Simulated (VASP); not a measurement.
Method: r2SCAN meta-GGA, VASP's PBE PAW potentials (set 64) (plane waves; VASP). For the first row: Numerical set-up: 400 eV cut-off, 11×11×11 Γ-centred mesh, tetrahedra with Blöchl corrections, potentials Pb_d Se.

```
system                                                     energy (eV/atom)
---------------------------------------------------------  ----------------
PbSe (relaxed from the CsCl structure, space group Pm-3m)          -35.7061
Pb (fcc)                                                           -56.2815
Se (trig)                                                          -14.3080
```

The references are the elements' solids at the same level; no temperature or zero-point terms are added.   Spin-orbit coupling is left out, which shifts such energies by up to tenths of an eV for the heavy elements here.

PbSe's stable phase at ambient pressure is rock salt, not the CsCl structure computed here.

What is the formation energy per atom of PbSe in the CsCl structure?

The references average (1×(-56.2815) + 1×(-14.3080))/2 = -35.2948 eV, so the formation energy is -35.7061 − (-35.2948) = -0.411 eV/atom.
